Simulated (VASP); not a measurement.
KI (rock salt): the bulk modulus from VASP (plane waves, PAW) at several levels of theory. Static lattice, third-order Birch-Murnaghan fit over five volumes.

```tsv
level	bulk modulus (GPa)
LDA	16.0
PBE	10.6
PBEsol	12.1
RPBE	8.3
AM05	9.8
PBE-D3(BJ)	13.0
optB88-vdW	13.6
revTPSS	10.1
SCAN	12.9
r2SCAN	12.4
HSE06	11.1
```

The cell of the LDA run:

```cif
data_I4K4
_chemical_formula_sum 'K4 I4'
_space_group_name_H-M_alt 'Fm-3m'
_space_group_IT_number 225
_space_group_name_Hall '-F 4 2 3'
_cell_length_a 6.82852
_cell_length_b 6.82852
_cell_length_c 6.82852
_cell_angle_alpha 90.000
_cell_angle_beta 90.000
_cell_angle_gamma 90.000
loop_
_atom_site_label
_atom_site_type_symbol
_atom_site_symmetry_multiplicity
_atom_site_Wyckoff_symbol
_atom_site_fract_x
_atom_site_fract_y
_atom_site_fract_z
_atom_site_occupancy
K1 K 4 a 0.00000 0.00000 0.00000 1
I1 I 4 b 0.50000 0.50000 0.50000 1
```
(The calculation used a cell of 2 atoms; values per cell refer to that cell.)

Only levels that ran to the end are used. Left out are those held back, those with too coarse a band path, GW runs whose mesh misses a band edge, hybrids' fits of cells that aren't cubic and levels without matching references; a question may draw on a part of the rest.

The compound is KI in the rock salt structure.
